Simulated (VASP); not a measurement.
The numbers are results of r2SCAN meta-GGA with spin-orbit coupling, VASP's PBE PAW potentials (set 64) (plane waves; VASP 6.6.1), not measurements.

Input for VASP

File KPOINTS_OPT:
```
k-points along high-symmetry lines
5
Line-mode
Reciprocal
  0.000000   0.000000   0.000000 ! GAMMA
  0.500000   0.000000   0.000000 ! M

  0.500000   0.000000   0.000000 ! M
  0.333333   0.333333   0.000000 ! K

  0.333333   0.333333   0.000000 ! K
  0.000000   0.000000   0.000000 ! GAMMA

  0.000000   0.000000   0.000000 ! GAMMA
  0.000000   0.000000   0.500000 ! A

  0.000000   0.000000   0.500000 ! A
  0.500000   0.000000   0.500000 ! L

  0.500000   0.000000   0.500000 ! L
  0.333333   0.333333   0.500000 ! H

  0.333333   0.333333   0.500000 ! H
  0.000000   0.000000   0.500000 ! A

  0.500000   0.000000   0.500000 ! L
  0.500000   0.000000   0.000000 ! M

  0.333333   0.333333   0.500000 ! H
  0.333333   0.333333   0.000000 ! K
```

POSCAR:
```
AgB2
3.0134790
  1.0000000219   0.0000000000   0.0000000000
 -0.5000000110   0.8660253532   0.0000000000
  0.0000000000   0.0000000000   1.3503908580
B Ag
2 1
Cart
 -0.0000005000   0.5773505241   0.6751954290
  0.5000005110   0.2886748290   0.6751954290
  0.0000000000   0.0000000000   0.0000000000
```

File KPOINTS:
```
K-points
0
Gamma
 11 11 7
0 0 0
```

### INCAR
```
! general
SYSTEM     = AgB2
PREC       = Accurate
ENCUT      = 520   ! plane-wave cut-off (eV)
LREAL      = .FALSE.
LASPH      = .TRUE.

! electronic loop
EDIFF      = 1E-6   ! SCF stop (eV)
NELM       = 100   ! most electronic steps
ALGO       = Normal
LMAXMIX    = 4
LMIXTAU    = .TRUE.

! smearing
ISMEAR     = 0
SIGMA      = 0.05   ! width (eV)

! functional
METAGGA    = R2SCAN
GGA_COMPAT = .FALSE.

! spin
MAGMOM     = 9*0
LSORBIT    = .TRUE.

! output
LWAVE      = .FALSE.
LCHARG     = .FALSE.
```

POTCAR, in this order: B Ag (PBE.64 set). Program: vasp_ncl.

What VASP printed:

File OSZICAR:
```
       N       E                     dE             d eps       ncg     rms          rms(c)
DAV:   1     0.634690792417E+02    0.63469E+02   -0.85116E+03  3072   0.139E+03
DAV:   2    -0.386456051826E+02   -0.10211E+03   -0.95933E+02  3568   0.295E+02
DAV:   3    -0.419444177006E+02   -0.32988E+01   -0.32595E+01  3872   0.547E+01
DAV:   4    -0.419693988076E+02   -0.24981E-01   -0.24972E-01  3360   0.491E+00
DAV:   5    -0.419697075569E+02   -0.30875E-03   -0.30873E-03  3760   0.530E-01    0.114E+01
DAV:   6    -0.348747002532E+02    0.70950E+01   -0.17872E+01  3472   0.699E+01    0.144E+01
DAV:   7    -0.345658407809E+02    0.30886E+00   -0.28540E+00  3192   0.244E+01    0.516E+00
DAV:   8    -0.344817027984E+02    0.84138E-01   -0.46964E-01  3472   0.100E+01    0.117E+00
DAV:   9    -0.345031585592E+02   -0.21456E-01   -0.60793E-02  3288   0.311E+00    0.525E-01
DAV:  10    -0.345078110913E+02   -0.46525E-02   -0.12580E-02  3416   0.133E+00    0.192E-01
DAV:  11    -0.345067289405E+02    0.10822E-02   -0.59512E-03  3400   0.928E-01    0.142E-01
DAV:  12    -0.345079351023E+02   -0.12062E-02   -0.76822E-04  3232   0.338E-01    0.793E-02
DAV:  13    -0.345082099506E+02   -0.27485E-03   -0.10858E-03  3352   0.411E-01    0.275E-02
DAV:  14    -0.345082486663E+02   -0.38716E-04   -0.54769E-05  3408   0.836E-02    0.156E-02
DAV:  15    -0.345082519574E+02   -0.32910E-05   -0.86345E-06  3304   0.430E-02    0.727E-03
DAV:  16    -0.345082571897E+02   -0.52323E-05   -0.67595E-06  3560   0.301E-02    0.179E-03
DAV:  17    -0.345082565134E+02    0.67633E-06   -0.72214E-07  2104   0.955E-03
   1 F= -.34508257E+02 E0= -.34507382E+02  d E =-.174934E-02  mag=    -0.0000     0.0000     0.0000
       N       E                     dE             ncg
```

### OUTCAR
```
------------------------ aborting loop because EDIFF is reached ----------------------------------------
  FORCE on cell =-STRESS in cart. coord.  units (eV):
  Direction    XX          YY          ZZ          XY          YZ          ZX
  --------------------------------------------------------------------------------------
  Total        0.0136637      0.0136637     -0.0330036      0.0000000      0.0000000      0.0000000
  in kB        0.6840425      0.6840424     -1.6522548      0.0000000      0.0000000      0.0000000
  external PRESSURE =      -0.0947233 kB  Pullay stress =       0.0000000 kB
  volume of cell :       32.00
      direct lattice vectors                 reciprocal lattice vectors
     3.013479066  0.000000000  0.000000000     0.331842358  0.191589290  0.000000000
    -1.506739533  2.609749215  0.000000000     0.000000000  0.383178581  0.000000000
     0.000000000  0.000000000  4.069374492     0.000000000  0.000000000  0.245738013
 POSITION                                       TOTAL-FORCE (eV/Angst)
 -----------------------------------------------------------------------------------
     -0.00000      1.73983      2.03469         0.000000      0.000000     -0.000000
      1.50674      0.86992      2.03469        -0.000000      0.000000      0.000000
      0.00000      0.00000      0.00000        -0.000000      0.000000     -0.000000
 -----------------------------------------------------------------------------------
    total drift:                                0.000000      0.000000      0.000000
  FREE ENERGIE OF THE ION-ELECTRON SYSTEM (eV)
  ---------------------------------------------------
  free  energy   TOTEN  =       -34.5082565134 eV

  energy  without entropy=      -34.5065071780  energy(sigma->0) =      -34.50738185

 Ion:    1  E_soc:      0.0000079

 Ion:    2  E_soc:      0.0000079

 Ion:    3  E_soc:     -0.0510433
```
(Selected blocks of OUTCAR.)

File OUTCAR:
```
 val. band max:        7.1218876112   @ k =   0.2727   0.2727   0.2857

 cond. band min:       7.1374504278   @ k =   0.3636   0.1818   0.2857


 Fermi energy:         7.1232382855

 k-point     1 :       0.0000    0.0000    0.0000
  band No.  band energies     occupation
      1      -5.6967      1.00000
      2      -5.6967      1.00000
      3       1.0784      1.00000
      4       1.0784      1.00000
      5       1.7024      1.00000
      6       1.7024      1.00000
      7       2.1653      1.00000
      8       2.1653      1.00000
      9       2.8508      1.00000
     10       2.8508      1.00000
     11       3.0992      1.00000
     12       3.0992      1.00000
     13       3.1629      1.00000
     14       3.1629      1.00000
     15       8.4246      0.00000
     16       8.4246      0.00000
     17       8.4441      0.00000
     18       8.4441      0.00000
     19       8.4480      0.00000
     20       8.4480      0.00000
     21      15.0147      0.00000
     22      15.0147      0.00000
     23      15.0679      0.00000
     24      15.0679      0.00000

 k-point     2 :       0.0909    0.0000    0.0000
  band No.  band energies     occupation
      1      -5.5384      1.00000
      2      -5.5384      1.00000
      3       1.1821      1.00000
      4       1.1821      1.00000
      5       1.6887      1.00000
      6       1.6887      1.00000
      7       2.1864      1.00000
      8       2.1864      1.00000
      9       2.3269      1.00000
     10       2.3269      1.00000
     11       2.9628      1.00000
     12       2.9628      1.00000
     13       3.9868      1.00000
     14       3.9868      1.00000
     15       7.7569      0.00000
     16       7.7569      0.00000
     17       8.0518      0.00000
     18       8.0518      0.00000
     19       8.5094      0.00000
     20       8.5094      0.00000
     21      15.1406      0.00000
     22      15.1406      0.00000
     23      15.7374      0.00000
     24      15.7374      0.00000
...
```

AgB2 is a metal in this calculation: the "val. band max" and "cond. band min" are only the mesh's levels on either side of the Fermi energy, not the edges of a gap.

The structure comes from a measured AgB2 entry (P6/mmm) of the Crystallography Open Database, whose conditions weren't checked. It was relaxed first, which changed the volume by +27 %.
